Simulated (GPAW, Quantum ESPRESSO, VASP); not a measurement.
Code comparison for CsCdCl₃ (Pm-3m, 5 atoms in the cell)

Self-consistent single point, at a second geometry (lattice scaled by 0.98). First geometry:

```yaml
crystal:
  lattice:
    - [5.32020, 0.00000, 0.00000]
    - [0.00000, 5.32020, 0.00000]
    - [0.00000, 0.00000, 5.32020]
  atoms:
    - { symbol: Cs, position: [0.00000, 0.00000, 0.00000] }
    - { symbol: Cd, position: [0.50000, 0.50000, 0.50000] }
    - { symbol: Cl, position: [0.00000, 0.50000, 0.50000] }
    - { symbol: Cl, position: [0.50000, 0.00000, 0.50000] }
    - { symbol: Cl, position: [0.50000, 0.50000, 0.00000] }
```

Shared settings, as Quantum ESPRESSO writes them: occupations = fixed; K_POINTS = automatic 5 5 5 0 0 0. Potentials and cutoffs stand in the table.

| code | model | ΔF from the first geometry (meV/atom) | pressure (GPa) | gap on the mesh (eV) | cutoff |
|---|---|---|---|---|---|
| GPAW | LDA (Perdew-Wang 92), GPAW PAW datasets LDA (gpaw-data 1.0.1) | -33.6 | -2.26 | 1.648 | 600 eV |
| Quantum ESPRESSO | LDA (PZ), GBRV 1.5 ultrasoft (LDA) pseudopotentials | -32.1 | -2.11 | 1.625 | 40 Ry |
| VASP | LDA (PZ), VASP's LDA PAW potentials (set 64) | -30.8 | -2.15 | 1.680 | 300 eV |

Gaps are read on the mesh.

The spread over the programs that give each value: ΔF from the first geometry within 2.8 meV/atom; pressure within 0.15 GPa; gap on the mesh within 0.055 eV.

VASP's run is marked for a possible Pulay error in its stress at this cutoff; no cutoff test was made.

VASP ran the fixed occupations as a Gaussian smearing of 0.01 eV.

The starting cell comes from a database of computed structures (which also holds hypothetical and non-ambient phases and stackings), without a prior relaxation at this level. Its lattice was rescaled by a random factor within 2.5 % of one. For this run, on top of that: lattice scaled by 0.98.

Left out of this page: unnamed code, CP2K, Elk and SIESTA (not drawn, or without a comparable value); ABINIT and FLEUR (with a known weakness of the program).
